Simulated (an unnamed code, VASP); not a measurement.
# Cross-check of SiTe2 between VASP and the unnamed code

One calculation is typed for both programs; each brings its own data sets. How far apart do they land? The cell is taken from a series of runs on this material, whose earlier steps may have relaxed, scaled, displaced or heated it; both programs get it as it stands.

Program: the unnamed code. Level of theory: plane waves, with VASP 6.6.1 beside it; PBE. Results are calculated unless marked as measured.

## 1. Set-up

The cell holds 3 atoms: 1 Si and 2 Te. Its edges and angles: a = 3.578 Å, b = 3.632 Å, c = 31.000 Å, α = 90.0°, β = 90.0°, γ = 119.5°. Vacuum lies along c.

Structure file:

```cif
data_structure
_symmetry_space_group_name_H-M 'P 1'
_symmetry_Int_Tables_number 1
_cell_length_a 3.5780
_cell_length_b 3.6318
_cell_length_c 31.0000
_cell_angle_alpha 90.000
_cell_angle_beta 90.000
_cell_angle_gamma 119.511
_cell_volume 350.58
loop_
_atom_site_label
_atom_site_type_symbol
_atom_site_fract_x
_atom_site_fract_y
_atom_site_fract_z
_atom_site_occupancy
Si1 Si 0.33632 0.67265 0.32258 1
Te2 Te 0.66517 0.33034 0.38365 1
Te3 Te 0.66517 0.33034 0.26151 1
```

## 2. VASP: zone-centre phonons, PBE

Second derivatives magnify differences that forces hide, and they need a tight electronic threshold.

Lines of VASP's logs that name or quote its potential files are left out.

Input file INCAR:

```
SYSTEM = SiTe2
PREC = Accurate
ENCUT = 500
EDIFF = 1E-08
NELM = 120
ISMEAR = 1
SIGMA = 0.2
LREAL = .FALSE.
ALGO = Normal
GGA = PE
NBANDS = 14
LORBIT = 11
LWAVE = .FALSE.
LCHARG = .FALSE.
ISIF = 2
IBRION = 8
LASPH = .TRUE.
GGA_COMPAT = .FALSE.
NELMDL = -8
KPAR = 2
```

Input file POSCAR:

```
SiTe2
1.0
    3.5780412400      0.0000000000      0.0000000000
   -1.7890206200      3.1606481018      0.0000000000
    0.0000000000      0.0000000000     31.0000000000
Si Te
1 2
Direct
    0.3363234268      0.6726468536      0.3225806452
    0.6651716199      0.3303432398      0.3836547597
    0.6651716199      0.3303432398      0.2615065307
```

Input file KPOINTS:

```
Automatic mesh
0
Gamma
15 15 1
0 0 0
```

The projector-augmented-wave data sets are Si and Te (PBE family, release 64).

On the command line:

```sh
mpirun -np 2 vasp_std
```

Numbers of over 12 decimals in the logs are rounded to 6 here.

What it wrote:

```text
[banner, memory and clock lines left out]
running    2 mpi-ranks, on    1 nodes
 distrk:  each k-point on    1 cores,    2 groups
 distr:  one band on    1 cores,    1 groups

 POSCAR found type information on POSCAR SiTe
 POSCAR found :  2 types and       3 ions
 LDA part: xc-table for (Slater+PW92), standard interpolation
 POSCAR, INCAR and KPOINTS ok, starting setup
 FFT: planning ... GRIDC
 FFT: planning ... GRID_SOFT
 FFT: planning ... GRID
 WAVECAR not read
 entering main loop
       N       E                     dE             d eps       ncg     rms          rms(c)
DAV:   1     0.101504048951E+03    0.10150E+03   -0.42881E+03  1792   0.738E+02
DAV:   2    -0.115764567569E+01   -0.10266E+03   -0.95088E+02  2988   0.122E+02
DAV:   3    -0.106268872153E+02   -0.94692E+01   -0.93308E+01  2364   0.464E+01
DAV:   4    -0.108916826481E+02   -0.26480E+00   -0.26438E+00  2428   0.970E+00
DAV:   5    -0.109012596223E+02   -0.95770E-02   -0.95767E-02  2884   0.193E+00
DAV:   6    -0.109013578881E+02   -0.98266E-04   -0.98265E-04  2590   0.167E-01
DAV:   7    -0.109013622978E+02   -0.44098E-05   -0.44102E-05  2898   0.320E-02
DAV:   8    -0.109013624004E+02   -0.10258E-06   -0.10207E-06  2666   0.357E-03    0.831E+00
DAV:   9    -0.108283809408E+02    0.72981E-01   -0.89822E-02  2236   0.219E+00    0.461E+00
DAV:  10    -0.108176301127E+02    0.10751E-01   -0.45024E-02  2456   0.122E+00    0.616E-01
DAV:  11    -0.108173745968E+02    0.25552E-03   -0.37294E-03  2400   0.385E-01    0.293E-01
DAV:  12    -0.108170915293E+02    0.28307E-03   -0.53571E-04  2552   0.137E-01    0.102E-01
DAV:  13    -0.108169822222E+02    0.10931E-03   -0.11142E-04  2414   0.591E-02    0.212E-02
DAV:  14    -0.108169918106E+02   -0.95884E-05   -0.27376E-05  2418   0.258E-02    0.194E-02
[...]
DAV:  21    -0.108172746730E+02   -0.42038E-05   -0.68946E-08  2190   0.807E-04    0.127E-04
DAV:  22    -0.108172762723E+02   -0.15993E-05   -0.26884E-08  2226   0.460E-04    0.295E-04
DAV:  23    -0.108172777246E+02   -0.14523E-05   -0.21787E-08  2066   0.377E-04    0.891E-05
DAV:  24    -0.108172780589E+02   -0.33435E-06   -0.92427E-10  1670   0.123E-04    0.531E-05
DAV:  25    -0.108172783472E+02   -0.28829E-06   -0.16062E-09  1512   0.123E-04    0.548E-05
DAV:  26    -0.108172783619E+02   -0.14730E-07    0.45099E-10  1716   0.378E-05    0.294E-05
DAV:  27    -0.108172783918E+02   -0.29890E-07    0.46999E-10  1362   0.361E-05    0.711E-06
DAV:  28    -0.108172783966E+02   -0.47932E-08    0.59503E-10  1544   0.152E-05
   1 F= -.10817278E+02 E0= -.10818367E+02  d E =0.326687E-02
 Linear response reoptimize wavefunctions to high precision
DAV:   1    -0.108172783971E+02   -0.44543E-09    0.61193E-10  1674   0.629E-06
DAV:   2    -0.108172783971E+02   -0.86402E-11    0.60920E-10  1484   0.292E-06
 Linear response DOF=           6
 Linear response progress:
  Degree of freedom:   1/  6
       N       E                     dE             d eps       ncg     rms          rms(c)
RMM:   1    -0.161064282359E-01   -0.16106E-01    0.45111E-03  7302   0.720E-01
RMM:   2    -0.145629832468E-01    0.15434E-02   -0.98595E-04  4989   0.173E-01    0.617E-02
RMM:   3    -0.145437906745E-01    0.19193E-04   -0.41430E-05  5010   0.402E-02    0.353E-02
RMM:   4    -0.145405795031E-01    0.32112E-05   -0.13393E-05  5133   0.234E-02    0.419E-03
RMM:   5    -0.145344205021E-01    0.61590E-05   -0.75749E-07  5441   0.594E-03    0.165E-03
RMM:   6    -0.145300340119E-01    0.43865E-05   -0.71296E-08  5433   0.148E-03    0.474E-04
RMM:   7    -0.145302481071E-01   -0.21410E-06   -0.65403E-09  5503   0.511E-04    0.123E-04
RMM:   8    -0.145307388160E-01   -0.49071E-06   -0.12125E-09  5548   0.165E-04    0.269E-05
RMM:   9    -0.145306202101E-01    0.11861E-06   -0.28722E-10  5654   0.570E-05    0.104E-05
RMM:  10    -0.145305878366E-01    0.32373E-07   -0.35283E-10  5780   0.162E-05    0.256E-06
RMM:  11    -0.145305908036E-01   -0.29669E-08   -0.12596E-09  5371   0.800E-06    0.600E-07
 first order change of Fermi-energy  -0.68959E-04
 force on displaced ion       1 direction 1 :  -2.255   0.003   0.000
 Linear response progress:
  Degree of freedom:   2/  6
       N       E                     dE             d eps       ncg     rms          rms(c)
RMM:   1    -0.165383151854E-01   -0.16538E-01    0.49732E-03  4139   0.734E-01
RMM:   2    -0.148590702343E-01    0.16792E-02   -0.10706E-03  2861   0.179E-01    0.660E-02
RMM:   3    -0.148497422557E-01    0.93280E-05   -0.47654E-05  2860   0.423E-02    0.377E-02
RMM:   4    -0.148589890372E-01   -0.92468E-05   -0.15202E-05  2949   0.243E-02    0.460E-03
RMM:   5    -0.148540545430E-01    0.49345E-05   -0.86201E-07  3106   0.612E-03    0.180E-03
RMM:   6    -0.148486872695E-01    0.53673E-05   -0.95973E-08  3061   0.171E-03    0.541E-04
RMM:   7    -0.148488684926E-01   -0.18122E-06   -0.10997E-08  3111   0.607E-04    0.145E-04
RMM:   8    -0.148494892307E-01   -0.62074E-06   -0.16540E-09  3141   0.199E-04    0.375E-05
RMM:   9    -0.148493970702E-01    0.92160E-07    0.24746E-09  3212   0.652E-05    0.151E-05
RMM:  10    -0.148493350729E-01    0.61997E-07    0.23318E-09  3262   0.239E-05    0.358E-06
RMM:  11    -0.148493411228E-01   -0.60499E-08   -0.79746E-10  3315   0.105E-05    0.206E-06
 first order change of Fermi-energy   0.79819E-01
 force on displaced ion       1 direction 2 :   0.000  -2.198   0.000
 Linear response progress:
  Degree of freedom:   3/  6
       N       E                     dE             d eps       ncg     rms          rms(c)
RMM:   1    -0.343980875906E-01   -0.34398E-01    0.47616E-02  4514   0.931E-01
RMM:   2    -0.319123124023E-01    0.24858E-02   -0.22097E-03  2906   0.278E-01    0.158E-01
RMM:   3    -0.319445795915E-01   -0.32267E-04   -0.16086E-04  2905   0.740E-02    0.760E-02
RMM:   4    -0.319990184212E-01   -0.54439E-04   -0.34903E-05  3172   0.295E-02    0.268E-02
RMM:   5    -0.319790793079E-01    0.19939E-04   -0.16847E-05  3076   0.153E-02    0.104E-02
RMM:   6    -0.319881196121E-01   -0.90403E-05   -0.13963E-06  3100   0.777E-03    0.449E-03
RMM:   7    -0.319855793954E-01    0.25402E-05   -0.19587E-07  3189   0.210E-03    0.570E-04
RMM:   8    -0.319873065922E-01   -0.17272E-05   -0.48578E-08  3215   0.950E-04    0.251E-04
RMM:   9    -0.319876441485E-01   -0.33756E-06   -0.23903E-09  3280   0.428E-04    0.154E-04
RMM:  10    -0.319871424635E-01    0.50168E-06   -0.28405E-08  3125   0.456E-04    0.732E-05
RMM:  11    -0.319871965192E-01   -0.54056E-07   -0.10865E-08  3381   0.314E-04    0.484E-05
RMM:  12    -0.319871840815E-01    0.12438E-07    0.11450E-08  3319   0.257E-04    0.288E-05
RMM:  13    -0.319871187773E-01    0.65304E-07    0.54830E-08  3499   0.129E-04    0.200E-05
RMM:  14    -0.319871195487E-01   -0.77142E-09    0.31287E-08  3473   0.137E-04    0.100E-05
 first order change of Fermi-energy  -0.26430E-04
 force on displaced ion       1 direction 3 :   0.000  -0.001  -1.910
 Linear response progress:
  Degree of freedom:   4/  6
       N       E                     dE             d eps       ncg     rms          rms(c)
RMM:   1    -0.377961110440E-01   -0.37796E-01    0.27289E-02  7431   0.966E-01
RMM:   2    -0.373966437983E-01    0.39947E-03   -0.16098E-03  5108   0.254E-01    0.439E-02
RMM:   3    -0.374151272919E-01   -0.18483E-04   -0.92481E-05  5124   0.578E-02    0.331E-02
RMM:   4    -0.374116195511E-01    0.35077E-05   -0.82676E-06  5438   0.183E-02    0.196E-02
RMM:   5    -0.374112159748E-01    0.40358E-06   -0.28417E-06  5244   0.115E-02    0.214E-03
RMM:   6    -0.374074449452E-01    0.37710E-05   -0.77252E-07  5583   0.294E-03    0.131E-03
RMM:   7    -0.374046855375E-01    0.27594E-05    0.21802E-07  5475   0.102E-03    0.599E-04
RMM:   8    -0.374024076822E-01    0.22779E-05    0.38427E-10  5575   0.501E-04    0.133E-04
RMM:   9    -0.374027853408E-01   -0.37766E-06   -0.97458E-11  5758   0.136E-04    0.692E-05
RMM:  10    -0.374029157999E-01   -0.13046E-06    0.35457E-09  5723   0.537E-05    0.166E-05
RMM:  11    -0.374029220851E-01   -0.62852E-08    0.59280E-09  5768   0.179E-05    0.206E-06
 first order change of Fermi-energy  -0.10161E-03
 force on displaced ion       2 direction 1 :  -1.062  -0.004   0.010
 Linear response progress:
  Degree of freedom:   5/  6
       N       E                     dE             d eps       ncg     rms          rms(c)
RMM:   1    -0.384506377479E-01   -0.38451E-01    0.29538E-02  4245   0.978E-01
RMM:   2    -0.380795933061E-01    0.37104E-03   -0.16844E-03  2907   0.257E-01    0.461E-02
RMM:   3    -0.381018658846E-01   -0.22273E-04   -0.93385E-05  2883   0.591E-02    0.350E-02
RMM:   4    -0.381039103596E-01   -0.20445E-05   -0.82226E-06  3093   0.192E-02    0.200E-02
RMM:   5    -0.381122953461E-01   -0.83850E-05   -0.19017E-06  3010   0.115E-02    0.286E-03
RMM:   6    -0.381103831767E-01    0.19122E-05   -0.58193E-07  3116   0.321E-03    0.173E-03
RMM:   7    -0.381075795422E-01    0.28036E-05    0.77291E-08  3098   0.123E-03    0.609E-04
RMM:   8    -0.381058321353E-01    0.17474E-05    0.24148E-08  3216   0.498E-04    0.110E-04
RMM:   9    -0.381061501009E-01   -0.31797E-06    0.29310E-09  3250   0.138E-04    0.652E-05
RMM:  10    -0.381062900182E-01   -0.13992E-06    0.17381E-09  3215   0.581E-05    0.154E-05
RMM:  11    -0.381063109693E-01   -0.20951E-07    0.81261E-09  3294   0.205E-05    0.321E-06
RMM:  12    -0.381063111872E-01   -0.21788E-09    0.29399E-10  3306   0.880E-06    0.140E-06
 first order change of Fermi-energy  -0.40041E-01
 force on displaced ion       2 direction 2 :  -0.000  -1.115  -0.154
 Linear response progress:
  Degree of freedom:   6/  6
       N       E                     dE             d eps       ncg     rms          rms(c)
RMM:   1    -0.833568810777E-01   -0.83357E-01    0.56624E-02  4157   0.108E+00
RMM:   2    -0.824756563607E-01    0.88122E-03   -0.26674E-03  2904   0.308E-01    0.857E-02
RMM:   3    -0.824436251665E-01    0.32031E-04   -0.19974E-04  2978   0.820E-02    0.635E-02
RMM:   4    -0.824166560017E-01    0.26969E-04   -0.47696E-05  3108   0.342E-02    0.280E-02
RMM:   5    -0.824054635461E-01    0.11192E-04   -0.16181E-05  3159   0.178E-02    0.122E-02
RMM:   6    -0.824025550791E-01    0.29085E-05   -0.34053E-06  3087   0.724E-03    0.859E-03
RMM:   7    -0.824072136515E-01   -0.46586E-05   -0.44885E-07  3155   0.342E-03    0.131E-03
RMM:   8    -0.824069429210E-01    0.27073E-06   -0.30993E-08  3163   0.999E-04    0.651E-04
RMM:   9    -0.824079930241E-01   -0.10501E-05   -0.36420E-08  3290   0.682E-04    0.333E-04
RMM:  10    -0.824086153624E-01   -0.62234E-06   -0.95358E-09  3336   0.284E-04    0.205E-04
RMM:  11    -0.824106801850E-01   -0.20648E-05   -0.69705E-08  3243   0.683E-04    0.172E-04
RMM:  12    -0.824107104102E-01   -0.30225E-07   -0.49178E-11  3393   0.135E-04    0.131E-04
RMM:  13    -0.824111508479E-01   -0.44044E-06   -0.14726E-08  3357   0.243E-04    0.380E-05
RMM:  14    -0.824112886584E-01   -0.13781E-06   -0.44345E-08  3539   0.128E-04    0.326E-05
RMM:  15    -0.824112736681E-01    0.14990E-07   -0.52213E-08  3480   0.133E-04    0.242E-05
RMM:  16    -0.824113005624E-01   -0.26894E-07   -0.46698E-08  3493   0.316E-05    0.121E-05
RMM:  17    -0.824113380041E-01   -0.37442E-07   -0.27263E-09  3466   0.369E-05    0.410E-06
RMM:  18    -0.824113453860E-01   -0.73819E-08    0.48245E-09  3225   0.123E-05    0.296E-06
 first order change of Fermi-energy   0.59681E+00
 force on displaced ion       2 direction 3 :  -0.000  -0.157  -3.839
 Linear response finished
```

OUTCAR, selected parts (step 2):

```text
ion  position               nearest neighbor table
   1  0.336  0.673  0.323-   2 2.81   3 2.81   2 2.82   3 2.82   2 2.82   3 2.82
   2  0.665  0.330  0.384-   1 2.81   1 2.82   1 2.82
   3  0.665  0.330  0.262-   1 2.81   1 2.82   1 2.82

  LATTYP: Found a base centered orthorhombic cell.
 ALAT       =     3.5780412400
 B/A-ratio  =     1.7666918237
 C/A-ratio  =     8.6639582723

 Subroutine GETGRP returns: Found  4 space group operations
 (whereof  2 operations were pure point group operations)

The static configuration has the point symmetry C_1h.
 The point group associated with its full space group is C_2v.

 Found     64 irreducible k-points:

   k-points           NKPTS =     64   k-points in BZ     NKDIM =     64   number of bands    NBANDS=     14

   dimension x,y,z NGX =    28 NGY =   28 NGZ =  240
   dimension x,y,z NGXF=    56 NGYF=   56 NGZF=  480

   ENCUT  =  500.0 eV  36.75 Ry    6.06 a.u.   6.52  6.62 56.52*2*pi/ulx,y,z

   NELECT =      16.0000    total number of electrons

 k-points in reciprocal lattice and weights: Automatic mesh
   0.00000000  0.00000000  0.00000000       0.004
   0.06666667  0.00000000  0.00000000       0.018
   0.13333333  0.00000000  0.00000000       0.018
   0.20000000  0.00000000  0.00000000       0.018
   0.26666667  0.00000000  0.00000000       0.018
   0.33333333  0.00000000  0.00000000       0.018
   0.40000000  0.00000000  0.00000000       0.018
   0.46666667 -0.00000000  0.00000000       0.018
   0.00000000  0.06666667  0.00000000       0.009
[...]
0.00000000  0.46666667  0.00000000       0.009
   0.06666667  0.46666667  0.00000000       0.009

 average (electrostatic) potential at core
       1 -92.1694       2 -96.7271       3 -96.7271

  Total       -0.6267805     -0.5096606      0.0211484      0.0000000      0.0000000      0.0000000
  in kB       -2.8644607     -2.3292092      0.0966508      0.0000000      0.0000000      0.0000000
  external PRESSURE =      -1.6990064 kB  Pullay stress =       0.0000000 kB

  energy-cutoff  :      500.00
  volume of cell :      350.58
      direct lattice vectors                 reciprocal lattice vectors
     3.578041240  0.000000000  0.000000000     0.279482525  0.158195403  0.000000000
    -1.789020620  3.160648102  0.000000000     0.000000000  0.316390806  0.000000000
     0.000000000  0.000000000 31.000000000     0.000000000  0.000000000  0.032258065

 POSITION                                       TOTAL-FORCE (eV/Angst)
 -----------------------------------------------------------------------------------
      0.00000      2.12600     10.00000         0.000000     -0.000770      0.000000
      1.78902      1.04410     11.89330        -0.000000      0.000385      0.006919
      1.78902      1.04410      8.10670        -0.000000      0.000385     -0.006919
 -----------------------------------------------------------------------------------
    total drift:                               -0.000000      0.000107      0.000000

 Eigenvectors and eigenvalues of the dynamical matrix
 ----------------------------------------------------

   1 f  =    4.667025 THz    29.323786 2PiTHz  155.675212 cm-1    19.301258 meV
             X         Y         Z           dx          dy          dz
      0.000000  2.126000 10.000000     0.949185    0.000000   -0.000000
      1.789021  1.044099 11.893298    -0.222540   -0.000000    0.000000
      1.789021  1.044099  8.106702    -0.222540   -0.000000    0.000000

   2 f  =    4.639207 THz    29.148994 2PiTHz  154.747273 cm-1    19.186208 meV
             X         Y         Z           dx          dy          dz
      0.000000  2.126000 10.000000    -0.000000    0.933395   -0.000000
      1.789021  1.044099 11.893298     0.000000   -0.218781   -0.128537
      1.789021  1.044099  8.106702     0.000000   -0.218781    0.128537

   3 f  =    4.296145 THz    26.993473 2PiTHz  143.303960 cm-1    17.767419 meV
             X         Y         Z           dx          dy          dz
      0.000000  2.126000 10.000000    -0.000000   -0.000000   -0.948991
      1.789021  1.044099 11.893298     0.000000    0.012556    0.222599
      1.789021  1.044099  8.106702    -0.000000   -0.012556    0.222599

   4 f  =    3.547041 THz    22.286713 2PiTHz  118.316539 cm-1    14.669375 meV
             X         Y         Z           dx          dy          dz
      0.000000  2.126000 10.000000    -0.000000    0.172507    0.000000
      1.789021  1.044099 11.893298     0.000000   -0.040526    0.695326
      1.789021  1.044099  8.106702    -0.000000   -0.040526   -0.695326

   5 f  =    1.471859 THz     9.247964 2PiTHz   49.095937 cm-1     6.087118 meV
             X         Y         Z           dx          dy          dz
      0.000000  2.126000 10.000000     0.000000    0.000000   -0.017162
      1.789021  1.044099 11.893298    -0.000000   -0.706995    0.003294
      1.789021  1.044099  8.106702     0.000000    0.706995    0.003294

   6 f  =    1.382232 THz     8.684817 2PiTHz   46.106283 cm-1     5.716448 meV
             X         Y         Z           dx          dy          dz
      0.000000  2.126000 10.000000    -0.000000   -0.000000    0.000000
      1.789021  1.044099 11.893298     0.707107   -0.000000    0.000000
      1.789021  1.044099  8.106702    -0.707107    0.000000    0.000000

   7 f/i=    0.000724 THz     0.004550 2PiTHz    0.024154 cm-1     0.002995 meV
             X         Y         Z           dx          dy          dz
      0.000000  2.126000 10.000000     0.314718    0.000000   -0.000000
      1.789021  1.044099 11.893298     0.671175    0.000000   -0.000000
      1.789021  1.044099  8.106702     0.671175    0.000000   -0.000000

   8 f/i=    0.001100 THz     0.006913 2PiTHz    0.036698 cm-1     0.004550 meV
             X         Y         Z           dx          dy          dz
      0.000000  2.126000 10.000000     0.000000   -0.314666   -0.000000
      1.789021  1.044099 11.893298     0.000000   -0.671188   -0.000085
      1.789021  1.044099  8.106702     0.000000   -0.671188    0.000085

   9 f/i=    0.001447 THz     0.009089 2PiTHz    0.048251 cm-1     0.005982 meV
             X         Y         Z           dx          dy          dz
      0.000000  2.126000 10.000000    -0.000000    0.000000   -0.314835
      1.789021  1.044099 11.893298    -0.000000    0.000694   -0.671147
      1.789021  1.044099  8.106702    -0.000000   -0.000694   -0.671147

 ELASTIC MODULI CONTR FROM IONIC RELAXATION (kBar)
 Direction    XX          YY          ZZ          XY          YZ          ZX
 --------------------------------------------------------------------------------
 XX         -51.1224      4.4484    -65.2680     -0.0000     -0.0000     -0.0000
 YY           4.4484    -21.8010    -48.4123      0.0000     -0.0000      0.0000
 ZZ         -65.2680    -48.4123   -219.9624      0.0000     -0.0000      0.0000
 XY          -0.0000      0.0000      0.0000     -4.8021      0.0000     -0.0000
 YZ          -0.0000     -0.0000     -0.0000      0.0000     -0.0682      0.0000
 ZX          -0.0000      0.0000      0.0000     -0.0000      0.0000    -64.3258
 --------------------------------------------------------------------------------
```

(Continued in part 2 of 2.)

[Lines on the potential files, build, host, timing and source positions are cut from VASP's logs without a mark.]

[Logs are printed without paths, hosts, clocks, repeated set-up lines and the standing remarks that a program may print on its own settings, such as how far it seeks lower states.]

[Hosts, paths, dates, database ids (printed as entryN), source tags and the programs' standing remarks are cut or masked in the printed files.]

[VASP runs that did not converge can be left out without a line of their own.]
